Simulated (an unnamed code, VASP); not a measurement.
# Cross-check of CsPt between VASP and the unnamed code, part 2 of 2

Aim: how closely do two programs agree when they are given the same cell, functional and k mesh? The cell is generated by rule, not measured, and may not be a known phase. The cell is taken from a series of runs on this material, whose earlier steps may have relaxed, scaled, displaced or heated it; both programs get it as it stands.

VASP 6.6.1 and the unnamed code.

So far: Set-up; the unnamed code: zone-centre phonons, PBEsol.

## 3. VASP: zone-centre phonons, PBEsol

Level of this step: PBEsol; plane waves and PAW (Cs_sv, Pt); invented cell (VASP).

The same cell, functional, mesh and smearing now go to VASP, with its own data sets.

Lines of VASP's logs that name or quote its potential files are left out.

Contents of INCAR:

```
SYSTEM = CsPt
PREC = Accurate
ENCUT = 500
EDIFF = 1E-08
NELM = 120
ISMEAR = 1
SIGMA = 0.2
LREAL = .FALSE.
ALGO = Normal
GGA = PS
NBANDS = 15
LASPH = .TRUE.
LORBIT = 11
LWAVE = .FALSE.
LCHARG = .FALSE.
ISIF = 2
IBRION = 8
GGA_COMPAT = .FALSE.
KPAR = 2
```

Contents of POSCAR:

```
CsPt
1.0
    3.2864672473      0.0000000000      0.0000000000
   -1.6432336237      2.8461641249      0.0000000000
    0.0000000000      0.0000000000      5.4825948041
Cs Pt
1 1
Direct
    0.0000000000      0.0000000000      0.5000000000
    0.6666666667      0.3333333333      0.0000000000
```

Contents of KPOINTS:

```
Automatic mesh
0
Gamma
15 15 8
0 0 0
```

The projector-augmented-wave data sets are Cs_sv and Pt (PBE family, release 64).

Run with:

```sh
> mpirun -np 2 vasp_std
```

Numbers of over 12 decimals in the logs are rounded to 6 here.

Log:

```text
[banner, memory and clock lines left out]
running    2 mpi-ranks, on    1 nodes
 distrk:  each k-point on    1 cores,    2 groups
 distr:  one band on    1 cores,    1 groups

 POSCAR found type information on POSCAR CsPt
 POSCAR found :  2 types and       2 ions
|                                                                             |
|               ----> ADVICE to this user running VASP <----                  |
|                                                                             |
|     You enforced a specific xc type in the INCAR file but a different       |
|     [... a line on the potential file left out ...]
|     I HOPE YOU KNOW WHAT YOU ARE DOING!                                     |
|                                                                             |

 LDA part: xc-table for (Slater+PW92), standard interpolation
 POSCAR, INCAR and KPOINTS ok, starting setup
 FFT: planning ... GRIDC
 FFT: planning ... GRID_SOFT
 FFT: planning ... GRID
 WAVECAR not read
 entering main loop
       N       E                     dE             d eps       ncg     rms          rms(c)
DAV:   1     0.101736836123E+03    0.10174E+03   -0.84196E+03  4050   0.107E+03
DAV:   2    -0.220501548465E+01   -0.10394E+03   -0.98008E+02  5283   0.211E+02
DAV:   3    -0.674454197940E+01   -0.45395E+01   -0.45220E+01  4911   0.458E+01
DAV:   4    -0.677390128342E+01   -0.29359E-01   -0.29355E-01  5002   0.411E+00
DAV:   5    -0.677416057929E+01   -0.25930E-03   -0.25929E-03  5072   0.379E-01    0.368E+00
DAV:   6    -0.653811420670E+01    0.23605E+00   -0.77763E-01  4148   0.558E+00    0.134E+00
DAV:   7    -0.648267600793E+01    0.55438E-01   -0.74232E-02  5016   0.184E+00    0.825E-01
DAV:   8    -0.646236438687E+01    0.20312E-01   -0.51104E-02  5052   0.151E+00    0.232E-01
DAV:   9    -0.646212410942E+01    0.24028E-03   -0.18427E-03  4512   0.328E-01    0.858E-02
DAV:  10    -0.646210277631E+01    0.21333E-04   -0.21905E-04  5499   0.993E-02    0.154E-02
DAV:  11    -0.646210052559E+01    0.22507E-05   -0.62652E-06  4540   0.166E-02    0.660E-03
DAV:  12    -0.646210077885E+01   -0.25326E-06   -0.38165E-07  5247   0.557E-03    0.670E-04
DAV:  13    -0.646210083091E+01   -0.52051E-07   -0.11754E-08  3894   0.839E-04    0.284E-04
DAV:  14    -0.646210084992E+01   -0.19018E-07   -0.39533E-09  3040   0.470E-04    0.511E-05
DAV:  15    -0.646210084646E+01    0.34595E-08   -0.35269E-10  2487   0.140E-04
   1 F= -.64621008E+01 E0= -.64608908E+01  d E =-.363004E-02
 Linear response reoptimize wavefunctions to high precision
DAV:   1    -0.646210084674E+01   -0.27649E-09   -0.40186E-11  2851   0.443E-05
DAV:   2    -0.646210084676E+01   -0.17508E-10   -0.68214E-12  2403   0.176E-05
 Linear response DOF=           4
 Linear response progress:
  Degree of freedom:   1/  4
       N       E                     dE             d eps       ncg     rms          rms(c)
RMM:   1    -0.151099315202E+00   -0.15110E+00    0.54923E-02 35882   0.164E+00
RMM:   2    -0.153118830052E+00   -0.20195E-02   -0.17785E-03 26496   0.256E-01    0.256E-02
RMM:   3    -0.152938202953E+00    0.18063E-03   -0.44441E-05 28264   0.408E-02    0.122E-02
RMM:   4    -0.152768800568E+00    0.16940E-03   -0.16233E-05 29336   0.219E-02    0.318E-03
RMM:   5    -0.152757436761E+00    0.11364E-04   -0.36891E-07 29348   0.393E-03    0.479E-04
RMM:   6    -0.152753796848E+00    0.36399E-05   -0.11104E-08 30755   0.726E-04    0.142E-04
RMM:   7    -0.152754430483E+00   -0.63363E-06   -0.14042E-10 30817   0.187E-04    0.234E-05
RMM:   8    -0.152754540592E+00   -0.11011E-06    0.91193E-10 31179   0.353E-05    0.737E-06
RMM:   9    -0.152754543031E+00   -0.24392E-08    0.11558E-09 31108   0.128E-05    0.192E-06
 first order change of Fermi-energy   0.64610E-05
 force on displaced ion       1 direction 1 :  -0.212   0.000   0.000
 Linear response progress:
  Degree of freedom:   2/  4
       N       E                     dE             d eps       ncg     rms          rms(c)
RMM:   1    -0.216939749632E+00   -0.21694E+00    0.22571E-01 10755   0.200E+00
RMM:   2    -0.220902590956E+00   -0.39628E-02   -0.31389E-03  8755   0.335E-01    0.588E-02
RMM:   3    -0.220480360545E+00    0.42223E-03   -0.40131E-04  9339   0.101E-01    0.217E-02
RMM:   4    -0.220199280398E+00    0.28108E-03   -0.45465E-05  9850   0.366E-02    0.942E-03
RMM:   5    -0.220024357441E+00    0.17492E-03   -0.39743E-06  9723   0.110E-02    0.323E-03
RMM:   6    -0.219992514068E+00    0.31843E-04   -0.53829E-07  9837   0.475E-03    0.103E-03
RMM:   7    -0.219991087443E+00    0.14266E-05   -0.13919E-07  9978   0.202E-03    0.189E-04
RMM:   8    -0.219991504308E+00   -0.41687E-06    0.20173E-08 10345   0.382E-04    0.596E-05
RMM:   9    -0.219991918810E+00   -0.41450E-06    0.20843E-08 10394   0.904E-05    0.271E-05
RMM:  10    -0.219991990444E+00   -0.71634E-07    0.73563E-10 10496   0.328E-05    0.125E-05
RMM:  11    -0.219992000917E+00   -0.10473E-07   -0.28378E-09 10071   0.283E-05    0.226E-06
RMM:  12    -0.219991987625E+00    0.13292E-07   -0.78247E-09  9911   0.769E-06    0.167E-06
RMM:  13    -0.219991990638E+00   -0.30130E-08   -0.11385E-10  7555   0.349E-06    0.510E-07
 first order change of Fermi-energy   0.20471E-03
 force on displaced ion       1 direction 3 :  -0.000   0.000  -3.276
 Linear response progress:
  Degree of freedom:   3/  4
       N       E                     dE             d eps       ncg     rms          rms(c)
RMM:   1    -0.245105226091E+00   -0.24511E+00   -0.21926E-01 28419   0.287E+00
RMM:   2    -0.246960138834E+00   -0.18549E-02   -0.29966E-03 25586   0.330E-01    0.655E-02
RMM:   3    -0.246554120942E+00    0.40602E-03   -0.10507E-04 27277   0.587E-02    0.377E-02
RMM:   4    -0.246212150371E+00    0.34197E-03   -0.12678E-04 27960   0.531E-02    0.952E-03
RMM:   5    -0.246223183724E+00   -0.11033E-04   -0.74314E-06 27824   0.153E-02    0.410E-03
RMM:   6    -0.246180030516E+00    0.43153E-04   -0.30222E-07 28932   0.361E-03    0.491E-04
RMM:   7    -0.246172599302E+00    0.74312E-05   -0.13327E-08 29593   0.481E-04    0.219E-04
RMM:   8    -0.246172296614E+00    0.30269E-06   -0.93839E-08 29144   0.449E-04    0.330E-05
RMM:   9    -0.246172134158E+00    0.16246E-06    0.16273E-07 29881   0.113E-04    0.137E-05
RMM:  10    -0.246172254088E+00   -0.11993E-06   -0.19113E-07 29316   0.190E-05    0.114E-05
RMM:  11    -0.246172317071E+00   -0.62983E-07   -0.36550E-08 27204   0.156E-05    0.297E-06
RMM:  12    -0.246172327913E+00   -0.10842E-07   -0.17966E-08 27814   0.826E-06    0.433E-07
RMM:  13    -0.246172327963E+00   -0.50338E-10   -0.14926E-08 19196   0.320E-06    0.222E-07
 first order change of Fermi-energy  -0.17832E-04
 force on displaced ion       2 direction 1 :  -0.224   0.000   0.000
 Linear response progress:
  Degree of freedom:   4/  4
       N       E                     dE             d eps       ncg     rms          rms(c)
RMM:   1    -0.281727640608E+00   -0.28173E+00   -0.23801E-01 10106   0.292E+00
RMM:   2    -0.281034267205E+00    0.69337E-03   -0.47118E-03  8711   0.369E-01    0.126E-01
RMM:   3    -0.281380445340E+00   -0.34618E-03   -0.23348E-04  9035   0.821E-02    0.705E-02
RMM:   4    -0.281868361333E+00   -0.48792E-03   -0.21831E-04  9137   0.808E-02    0.149E-02
RMM:   5    -0.281899201122E+00   -0.30840E-04   -0.62298E-06  9539   0.142E-02    0.754E-03
RMM:   6    -0.281807418945E+00    0.91782E-04   -0.14695E-06  9181   0.773E-03    0.105E-03
RMM:   7    -0.281800235598E+00    0.71833E-05   -0.21877E-07  9204   0.250E-03    0.505E-04
RMM:   8    -0.281794134432E+00    0.61012E-05   -0.10846E-07  9611   0.667E-04    0.110E-04
RMM:   9    -0.281791858843E+00    0.22756E-05   -0.41097E-09  9760   0.329E-04    0.931E-05
RMM:  10    -0.281792751116E+00   -0.89227E-06    0.26873E-07  9531   0.141E-04    0.137E-05
RMM:  11    -0.281792888798E+00   -0.13768E-06   -0.45808E-08 10101   0.325E-05    0.394E-06
RMM:  12    -0.281792924352E+00   -0.35554E-07   -0.13675E-09  9438   0.107E-05    0.246E-06
RMM:  13    -0.281792949147E+00   -0.24795E-07   -0.50820E-09  8391   0.696E-06    0.588E-07
RMM:  14    -0.281792945281E+00    0.38661E-08   -0.99437E-09  6735   0.320E-06    0.406E-07
 first order change of Fermi-energy  -0.17523E-03
 force on displaced ion       2 direction 3 :  -0.000   0.000  -3.281
 Linear response finished
```

Hardware: 2 MPI ranks of Intel Xeon Platinum 8559C (Emerald Rapids), shared host.

OUTCAR, selected parts (step 3):

```text
ion  position               nearest neighbor table
   1  0.000  0.000  0.500-
   2  0.667  0.333  0.000-

  LATTYP: Found a hexagonal cell.
 ALAT       =     3.2864672473
 C/A-ratio  =     1.6682335138

 Subroutine GETGRP returns: Found 12 space group operations
 (whereof 12 operations were pure point group operations)

The static configuration has the point symmetry D_3h.

 Found    135 irreducible k-points:

   k-points           NKPTS =    135   k-points in BZ     NKDIM =    135   number of bands    NBANDS=     15

   dimension x,y,z NGX =    24 NGY =   24 NGZ =   40
   dimension x,y,z NGXF=    48 NGYF=   48 NGZF=   80

   ENCUT  =  500.0 eV  36.75 Ry    6.06 a.u.   5.99  5.99 10.00*2*pi/ulx,y,z

   NELECT =      19.0000    total number of electrons

 k-points in reciprocal lattice and weights: Automatic mesh
   0.00000000  0.00000000  0.00000000       0.001
   0.06666667  0.00000000  0.00000000       0.003
   0.13333333  0.00000000  0.00000000       0.003
   0.20000000  0.00000000  0.00000000       0.003
   0.26666667  0.00000000  0.00000000       0.003
   0.33333333 -0.00000000  0.00000000       0.003
   0.40000000  0.00000000  0.00000000       0.003
   0.46666667  0.00000000  0.00000000       0.003
   0.06666667  0.06666667  0.00000000       0.003
[...]
0.33333333  0.26666667  0.50000000       0.007
   0.33333333  0.33333333  0.50000000       0.001

 average (electrostatic) potential at core
       1 -46.4724       2 -67.0360

  Total        0.2267033      0.2267033      0.2292179     -0.0000000      0.0000000      0.0000000
  in kB        7.0826064      7.0826064      7.1611670     -0.0000000      0.0000000      0.0000000
  external PRESSURE =       7.1087932 kB  Pullay stress =       0.0000000 kB

  energy-cutoff  :      500.00
  volume of cell :       51.28
      direct lattice vectors                 reciprocal lattice vectors
     3.286467247  0.000000000  0.000000000     0.304278097  0.175675041  0.000000000
    -1.643233624  2.846164125  0.000000000     0.000000000  0.351350082  0.000000000
     0.000000000  0.000000000  5.482594804     0.000000000  0.000000000  0.182395387

 POSITION                                       TOTAL-FORCE (eV/Angst)
 -----------------------------------------------------------------------------------
      0.00000      0.00000      2.74130         0.000000      0.000000      0.000000
      1.64323      0.94872      0.00000        -0.000000     -0.000000      0.000000
 -----------------------------------------------------------------------------------
    total drift:                               -0.000000      0.000000      0.000000

 Eigenvectors and eigenvalues of the dynamical matrix
 ----------------------------------------------------

   1 f  =    3.183383 THz    20.001788 2PiTHz  106.186242 cm-1    13.165410 meV
             X         Y         Z           dx          dy          dz
      0.000000  0.000000  2.741297     0.000000   -0.000000    0.770978
      1.643234  0.948721  0.000000    -0.000000    0.000000   -0.636862

   2 f  =    0.819094 THz     5.146520 2PiTHz   27.322039 cm-1     3.387500 meV
             X         Y         Z           dx          dy          dz
      0.000000  0.000000  2.741297    -0.362668    0.670354   -0.000000
      1.643234  0.948721  0.000000     0.308045   -0.569390   -0.000000

   3 f  =    0.819094 THz     5.146520 2PiTHz   27.322039 cm-1     3.387500 meV
             X         Y         Z           dx          dy          dz
      0.000000  0.000000  2.741297     0.670354    0.362668   -0.000000
      1.643234  0.948721  0.000000    -0.569390   -0.308045   -0.000000

   4 f/i=    0.001251 THz     0.007863 2PiTHz    0.041741 cm-1     0.005175 meV
             X         Y         Z           dx          dy          dz
      0.000000  0.000000  2.741297    -0.000000   -0.000000   -0.636862
      1.643234  0.948721  0.000000    -0.000000   -0.000000   -0.770978

   5 f/i=    0.011557 THz     0.072617 2PiTHz    0.385514 cm-1     0.047798 meV
             X         Y         Z           dx          dy          dz
      0.000000  0.000000  2.741297     0.567124    0.312197   -0.000000
      1.643234  0.948721  0.000000     0.667687    0.367556   -0.000000

   6 f/i=    0.011557 THz     0.072617 2PiTHz    0.385514 cm-1     0.047798 meV
             X         Y         Z           dx          dy          dz
      0.000000  0.000000  2.741297    -0.312197    0.567124   -0.000000
      1.643234  0.948721  0.000000    -0.367556    0.667687   -0.000000

 ELASTIC MODULI CONTR FROM IONIC RELAXATION (kBar)
 Direction    XX          YY          ZZ          XY          YZ          ZX
 --------------------------------------------------------------------------------
 XX        -193.0486    193.0486     -0.0000      0.0000      0.0000      0.0000
 YY         193.0486   -193.0486     -0.0000      0.0000      0.0000      0.0000
 ZZ          -0.0000     -0.0000     -0.0000      0.0000      0.0000      0.0000
 XY           0.0000      0.0000      0.0000   -193.0486      0.0000      0.0000
 YZ           0.0000      0.0000      0.0000      0.0000      0.0000      0.0000
 ZX           0.0000      0.0000      0.0000      0.0000      0.0000      0.0000
 --------------------------------------------------------------------------------
```

## 4. Side by side

Known differences besides the potentials themselves: the data sets hold 27 valence electrons in the unnamed code (on norm-conserving files, of PseudoDojo where its log says so) and 19 in VASP; the cutoff is 1142.88 eV in the unnamed code and 500 eV in VASP. Total energies have different zeros and are not compared.

Compared:

| quantity | unnamed code | VASP | difference |
| --- | --- | --- | --- |
| optical mode 1 to 2 (cm⁻¹) | 25.3 | 27.3 | -2.0 |
| optical mode 3 (cm⁻¹) | 102.7 | 106.2 | -3.32 % |

Modes are paired by rising frequency, not by their patterns, so a pair may set unlike modes beside each other; they are those without the splitting of longitudinal modes.

## 5. Outcome

| Property | Result |
| --- | --- |
| r.m.s. difference of the optical zone-centre modes, each program's sorted by frequency (zone-centre phonons, PBEsol) | 2.6 cm⁻¹ |
| difference in optical mode 3 (zone-centre phonons, PBEsol) | -3.3 % |

What this shows: The r.m.s. difference of the optical zone-centre modes, each program's sorted by frequency is 2.6 cm⁻¹ (zone-centre phonons, PBEsol). The data sets hold unlike numbers of valence electrons (27 in the unnamed code and 19 in VASP), so part of the differences may come from the potentials. Among the rows given in per cent, the largest difference of the zone-centre phonons, PBEsol pair is in optical mode 3, -3.3 %. 4 further pairs of this series are not shown here. How closely two codes agree says nothing of how well the functional describes the real material.

[Lines on the potential files, build, host, timing and source positions are cut from VASP's logs without a mark.]

[Logs are printed without paths, hosts, clocks, repeated set-up lines and the standing remarks that a program may print on its own settings, such as how far it seeks lower states.]

[Hosts, paths, dates, database ids (printed as entryN), source tags and the programs' standing remarks are cut or masked in the printed files.]

[VASP runs that did not converge can be left out without a line of their own.]
